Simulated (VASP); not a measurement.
# Al(110): what the settings do to the work function, part 2 of 5

How far does the level below the vacuum of Al(110) depend on the numerical settings, and how far on the functional?

VASP 6.6.1, plane waves and PAW; the level of theory is named at each step.

So far, highest filled level below the vacuum (eV): step 2 (the base run) 4.04.

### Step 3. Another mesh, mesh points along a 3, k-mesh 3×3×1

Level of this step: PBEsol; plane waves and PAW (Al) (VASP).

The mesh decides how well the Fermi level or the band edge is found.

The input, INCAR:

```
SYSTEM = Al
PREC = Normal
ENCUT = 350
EDIFF = 1E-06
NELM = 120
ISMEAR = 1
SIGMA = 0.1
LREAL = .FALSE.
ALGO = Normal
GGA = PS
NBANDS = 17
LORBIT = 11
LWAVE = .FALSE.
LCHARG = .FALSE.
NCORE = 4
IDIPOL = 3
LDIPOL = .TRUE.
DIPOL = 0.5 0.5 0.5
LVHAR = .TRUE.
LVACPOTAV = .TRUE.
```

The input, POSCAR:

```
Al
1.0
    4.0500000000      0.0000000000      0.0000000000
    0.0000000000      2.8637824638      0.0000000000
    0.0000000000      0.0000000000     26.5913473914
Al
7
Direct
    0.0000000000      0.0000000000      0.3384559597
    0.5000000000      0.5000000000      0.3923039731
    0.0000000000      0.0000000000      0.4461519866
    0.5000000000      0.5000000000      0.5000000000
    0.0000000000      0.0000000000      0.5538480134
    0.5000000000      0.5000000000      0.6076960269
    0.0000000000      0.0000000000      0.6615440403
```

The input, KPOINTS:

```
Automatic mesh
0
Gamma
3 3 1
0 0 0
```

The projector-augmented-wave data sets are Al (PBE family, release 64).

Run with:

```sh
$ mpirun -np 4 vasp_std
```

The log of the run:

```text
[banner, memory and clock lines left out]
running    4 mpi-ranks, on    1 nodes
 distrk:  each k-point on    4 cores,    1 groups
 distr:  one band on    4 cores,    1 groups

 POSCAR found type information on POSCAR Al
 POSCAR found :  1 types and       7 ions
 [... a notice as in an earlier step ...]

 LDA part: xc-table for (Slater+PW92), standard interpolation
 POSCAR, INCAR and KPOINTS ok, starting setup
 FFT: planning ... GRIDC
 FFT: planning ... GRID_SOFT
 FFT: planning ... GRID
 WAVECAR not read
 entering main loop
       N       E                     dE             d eps       ncg     rms          rms(c)
DAV:   1     0.500094963060E+02    0.50009E+02   -0.51394E+03   136   0.617E+02
DAV:   2    -0.248793824822E+02   -0.74889E+02   -0.71820E+02   189   0.128E+02
DAV:   3    -0.276129298450E+02   -0.27335E+01   -0.27125E+01   176   0.265E+01
DAV:   4    -0.277191210586E+02   -0.10619E+00   -0.10617E+00   248   0.614E+00
DAV:   5    -0.277201785371E+02   -0.10575E-02   -0.10575E-02   232   0.536E-01    0.421E+00
DAV:   6    -0.266091655436E+02    0.11110E+01   -0.58375E+00   137   0.849E+00    0.235E+00
DAV:   7    -0.264664788705E+02    0.14269E+00   -0.64559E-01   148   0.441E+00    0.134E+00
DAV:   8    -0.263998331383E+02    0.66646E-01   -0.17496E-01   165   0.179E+00    0.363E-01
DAV:   9    -0.263970389481E+02    0.27942E-02   -0.12770E-02   216   0.537E-01    0.276E-01
DAV:  10    -0.263966767872E+02    0.36216E-03   -0.17242E-03   208   0.211E-01    0.151E-01
DAV:  11    -0.263957464770E+02    0.93031E-03   -0.32476E-03   166   0.188E-01    0.435E-02
DAV:  12    -0.263962349193E+02   -0.48844E-03   -0.34689E-04   200   0.829E-02    0.294E-02
DAV:  13    -0.263971610417E+02   -0.92612E-03   -0.81129E-04   156   0.909E-02    0.150E-02
DAV:  14    -0.263975906607E+02   -0.42962E-03   -0.59191E-05   158   0.406E-02    0.851E-03
DAV:  15    -0.263979152366E+02   -0.32458E-03   -0.28018E-05   158   0.278E-02    0.640E-03
DAV:  16    -0.263980694671E+02   -0.15423E-03   -0.18092E-05   156   0.155E-02    0.228E-03
DAV:  17    -0.263981005135E+02   -0.31046E-04   -0.36785E-06   158   0.596E-03    0.114E-03
DAV:  18    -0.263981239127E+02   -0.23399E-04   -0.27686E-06   139   0.427E-03    0.113E-03
DAV:  19    -0.263981408712E+02   -0.16959E-04   -0.10097E-06   140   0.239E-03    0.919E-04
DAV:  20    -0.263981498886E+02   -0.90173E-05   -0.33455E-07   132   0.148E-03    0.355E-04
DAV:  21    -0.263981563974E+02   -0.65088E-05   -0.36917E-07   131   0.138E-03    0.260E-04
DAV:  22    -0.263981572489E+02   -0.85159E-06   -0.19735E-08   116   0.565E-04
 [... a notice as in an earlier step ...]

   1 F= -.26398157E+02 E0= -.26397769E+02  d E =-.116329E-02
```

Wall time 6.6 s (4 MPI ranks of Intel Xeon Platinum 8488C (Sapphire Rapids), shared host); peak memory 0.46 GiB; 24 s of CPU time.

From OUTCAR (step 3):

```text
The static configuration has the point symmetry D_2h.

 Found      4 irreducible k-points:

   k-points           NKPTS =      4   k-points in BZ     NKDIM =      4   number of bands    NBANDS=     17

   NELECT =      21.0000    total number of electrons

 E-fermi :   0.4452

 k-point     1 :       0.0000    0.0000    0.0000
  band No.  band energies     occupation
    ...
      7      -1.4101      2.00000
      8      -1.0724      2.00000
      9      -0.6206      2.00000
     10       0.3349      2.06554
     11       0.3890      1.80431
     12       0.6876     -0.00323
     13       2.0529     -0.00000
     14       2.2477     -0.00000
     15       3.0375      0.00000
     16       3.9121      0.00000
    ...

 k-point     2 :       0.3333    0.0000    0.0000
  band No.  band energies     occupation
    ...
      7      -3.8153      2.00000
      8      -2.5782      2.00000
      9      -1.9340      2.00000
     10      -0.2474      2.00000
     11       0.4059      1.61094
     12       2.0369     -0.00000
     13       2.9044      0.00000
     14       4.1088      0.00000
     15       5.0924      0.00000
     16       5.2874      0.00000
    ...

  Total       -2.8070681     -3.1457804     -3.3970987      0.0000000      0.0000000      0.0000000
  in kB      -14.5823708    -16.3419393    -17.6475066      0.0000000      0.0000000      0.0000000
  external PRESSURE =     -16.1906056 kB  Pullay stress =       0.0000000 kB

 POSITION                                       TOTAL-FORCE (eV/Angst)
 -----------------------------------------------------------------------------------
      0.00000      0.00000      9.00000         0.000000      0.000000      0.492935
      2.02500      1.43189     10.43189        -0.000000      0.000000     -0.113585
      0.00000      0.00000     11.86378         0.000000     -0.000000     -0.080600
      2.02500      1.43189     13.29567         0.000000     -0.000000      0.000000
      0.00000      0.00000     14.72756         0.000000     -0.000000      0.080600
      2.02500      1.43189     16.15946         0.000000     -0.000000      0.113585
      0.00000      0.00000     17.59135         0.000000     -0.000000     -0.492935
 -----------------------------------------------------------------------------------
    total drift:                                0.000000     -0.000000     -0.000000

  FREE ENERGIE OF THE ION-ELECTRON SYSTEM (eV)
  ---------------------------------------------------
  free  energy   TOTEN  =       -26.3981572489 eV

  energy  without entropy=      -26.3969939599  energy(sigma->0) =      -26.39776949

 vacuum level on the upper side and lower side of the slab         4.476         4.476

 total charge
# of ion       s       p       d       tot
------------------------------------------
    1        0.464   0.286   0.000   0.750
    2        0.426   0.334   0.000   0.759
    3        0.424   0.345   0.000   0.769
    4        0.419   0.349   0.000   0.768
    5        0.424   0.345   0.000   0.769
    6        0.426   0.334   0.000   0.759
    7        0.464   0.286   0.000   0.750
--------------------------------------------------
tot          3.047   2.279   0.000   5.325

[... 7 parts as in an earlier step ...]

[... 4 further parts left out ...]
```

This step gave:

```yaml
electronic_cycles: 22
free_energy_toten: -26.40 eV
energy_at_zero_smearing: -26.40 eV
fermi_energy: 0.4452 eV
vacuum_levels: 4.476, 4.476 eV
work_functions_of_the_upper_and_lower_face: 4.031, 4.031 eV
highest_filled_level_below_the_vacuum: 4.031 eV
```

Force by atom:

```csv
atom,x (eV/Å),y (eV/Å),z (eV/Å),size
Al1,0.000,0.000,0.493,0.493
Al2,0.000,0.000,-0.114,0.114
Al3,0.000,0.000,-0.081,0.081
Al4,0.000,0.000,0.000,0.000
Al5,0.000,0.000,0.081,0.081
Al6,0.000,0.000,0.114,0.114
Al7,0.000,0.000,-0.493,0.493
```

Against the base run its depth below the vacuum changes by -0.01 eV and the energy by +66.1 meV an atom.

### Step 4. Another mesh, mesh points along a 3, k-mesh 3×6×1

Edit INCAR of step 3 so:

```diff
@@ -14,3 +14,4 @@
 LCHARG = .FALSE.
-NCORE = 4
+KPAR = 2
+NCORE = 2
 IDIPOL = 3
```

POSCAR is that of step 3.

The input, KPOINTS:

```
Automatic mesh
0
Gamma
3 6 1
0 0 0
```

Run with:

```sh
$ mpirun -np 4 vasp_std
```

The log of the run:

```text
[banner, memory and clock lines left out]
running    4 mpi-ranks, on    1 nodes
[...]
[... a notice as in an earlier step ...]

 LDA part: xc-table for (Slater+PW92), standard interpolation
 POSCAR, INCAR and KPOINTS ok, starting setup
[...]
entering main loop
       N       E                     dE             d eps       ncg     rms          rms(c)
DAV:   1     0.447607057264E+02    0.44761E+02   -0.52911E+03   272   0.626E+02
DAV:   2    -0.253813935718E+02   -0.70142E+02   -0.67754E+02   378   0.124E+02
DAV:   3    -0.279290797679E+02   -0.25477E+01   -0.25035E+01   342   0.262E+01
DAV:   4    -0.280455489130E+02   -0.11647E+00   -0.11620E+00   496   0.631E+00
[...]
DAV:  21    -0.268250800135E+02   -0.32855E-05   -0.81107E-08   249   0.130E-03    0.369E-04
DAV:  22    -0.268250836661E+02   -0.36526E-05   -0.20325E-07   238   0.137E-03    0.253E-04
DAV:  23    -0.268250838162E+02   -0.15008E-06   -0.11160E-08   224   0.674E-04
 [... a notice as in an earlier step ...]

   1 F= -.26825084E+02 E0= -.26825148E+02  d E =0.193467E-03
```

It took 11 s on 4 MPI ranks; peak memory 0.62 GiB; 42 s of CPU time.

Parts of OUTCAR (step 4):

```text
  Total       -2.1848053     -5.5900257     -0.5415186      0.0000000      0.0000000      0.0000000
  in kB      -11.3497928    -29.0394908     -2.8131222      0.0000000      0.0000000      0.0000000
  external PRESSURE =     -14.4008020 kB  Pullay stress =       0.0000000 kB

 POSITION                                       TOTAL-FORCE (eV/Angst)
 -----------------------------------------------------------------------------------
      0.00000      0.00000      9.00000         0.000000     -0.000000      0.175686
      2.02500      1.43189     10.43189         0.000000      0.000000     -0.093520
      0.00000      0.00000     11.86378         0.000000     -0.000000     -0.166419
      2.02500      1.43189     13.29567         0.000000      0.000000      0.000000
      0.00000      0.00000     14.72756         0.000000      0.000000      0.166419
      2.02500      1.43189     16.15946         0.000000      0.000000      0.093520
      0.00000      0.00000     17.59135        -0.000000      0.000000     -0.175686
 -----------------------------------------------------------------------------------
    total drift:                                0.000000     -0.000000     -0.000000

  FREE ENERGIE OF THE ION-ELECTRON SYSTEM (eV)
  ---------------------------------------------------
  free  energy   TOTEN  =       -26.8250838162 eV

  energy  without entropy=      -26.8252772829  energy(sigma->0) =      -26.82514831

[... 1 part as in an earlier step ...]

[... 2 further parts left out ...]
[key lines of the parts left out:]
E-fermi :   0.4997
```

Against the base run its depth below the vacuum changes by +0.08 eV and the energy by +5.1 meV an atom.

### Step 5. Another mesh, mesh points along a 9, k-mesh 9×12×1

Edit INCAR of step 4 so:

```diff
@@ -14,4 +14,3 @@
 LCHARG = .FALSE.
-KPAR = 2
-NCORE = 2
+KPAR = 4
 IDIPOL = 3
```

POSCAR is that of step 4.

The input, KPOINTS:

```
Automatic mesh
0
Gamma
9 12 1
0 0 0
```

Run with:

```sh
$ mpirun -np 4 vasp_std
```

The log of the run:

```text
[banner, memory and clock lines left out]
running    4 mpi-ranks, on    1 nodes
[...]
[... a notice as in an earlier step ...]

 LDA part: xc-table for (Slater+PW92), standard interpolation
 POSCAR, INCAR and KPOINTS ok, starting setup
[...]
entering main loop
       N       E                     dE             d eps       ncg     rms          rms(c)
DAV:   1     0.479527221298E+02    0.47953E+02   -0.52511E+03  1190   0.623E+02
DAV:   2    -0.253422489805E+02   -0.73295E+02   -0.71006E+02  1670   0.124E+02
DAV:   3    -0.280312193750E+02   -0.26890E+01   -0.26430E+01  1571   0.263E+01
DAV:   4    -0.281416938285E+02   -0.11047E+00   -0.10935E+00  2090   0.611E+00
[...]
DAV:  21    -0.268638595728E+02   -0.59043E-05   -0.22807E-07  1086   0.159E-03    0.399E-04
DAV:  22    -0.268638620032E+02   -0.24304E-05   -0.96108E-08  1005   0.959E-04    0.298E-04
DAV:  23    -0.268638625835E+02   -0.58031E-06   -0.21334E-08   967   0.562E-04
 [... a notice as in an earlier step ...]

   1 F= -.26863863E+02 E0= -.26862775E+02  d E =-.326316E-02
```

It took 32 s on 4 MPI ranks; peak memory 0.9 GiB; 2.1 min of CPU time.

Parts of OUTCAR (step 5):

```text
  Total       -3.1485151     -3.3463647     -1.6367885      0.0000000      0.0000000      0.0000000
  in kB      -16.3561459    -17.3839500     -8.5029133      0.0000000      0.0000000      0.0000000
  external PRESSURE =     -14.0810031 kB  Pullay stress =       0.0000000 kB

 POSITION                                       TOTAL-FORCE (eV/Angst)
 -----------------------------------------------------------------------------------
      0.00000      0.00000      9.00000         0.000000     -0.000000      0.344968
      2.02500      1.43189     10.43189         0.000000     -0.000000     -0.240482
      0.00000      0.00000     11.86378         0.000000      0.000000      0.002479
      2.02500      1.43189     13.29567         0.000000     -0.000000     -0.000000
      0.00000      0.00000     14.72756         0.000000     -0.000000     -0.002479
      2.02500      1.43189     16.15946         0.000000     -0.000000      0.240482
      0.00000      0.00000     17.59135         0.000000     -0.000000     -0.344968
 -----------------------------------------------------------------------------------
    total drift:                                0.000000     -0.000000     -0.000000

  FREE ENERGIE OF THE ION-ELECTRON SYSTEM (eV)
  ---------------------------------------------------
  free  energy   TOTEN  =       -26.8638625835 eV

  energy  without entropy=      -26.8605994213  energy(sigma->0) =      -26.86277486

[... 1 part as in an earlier step ...]

[... 2 further parts left out ...]
[key lines of the parts left out:]
E-fermi :   0.5243
```

Against the base run its depth below the vacuum changes by -0.02 eV and the energy by -0.3 meV an atom.

### Step 6. The series together

Times are for 4 MPI ranks of Intel Xeon Platinum 8488C (Sapphire Rapids), shared host. Results by setting:

```csv
no.,mesh points along a,highest filled level below the vacuum (eV),energy at zero smearing (eV),time,memory (GiB)
1,3,4.031,-26.40,6.6 s,0.46
2,3,4.115,-26.83,11 s,0.62
3,9,4.019,-26.86,32 s,0.9
```

[end of part 2 of 5]

[Lines on the potential files, build, host, timing and source positions are cut from VASP's logs without a mark.]

[Logs are printed without paths, hosts, clocks, repeated set-up lines and the standing remarks that a program may print on its own settings, such as how far it seeks lower states.]

[Hosts, paths, dates, database ids (printed as entryN), source tags and the programs' standing remarks are cut or masked in the printed files.]

[Runs that stopped without an error message from VASP are left out.]

[In band tables of VASP the shares of atoms and orbitals are scaled to a sum of 1 inside the atoms' spheres.]
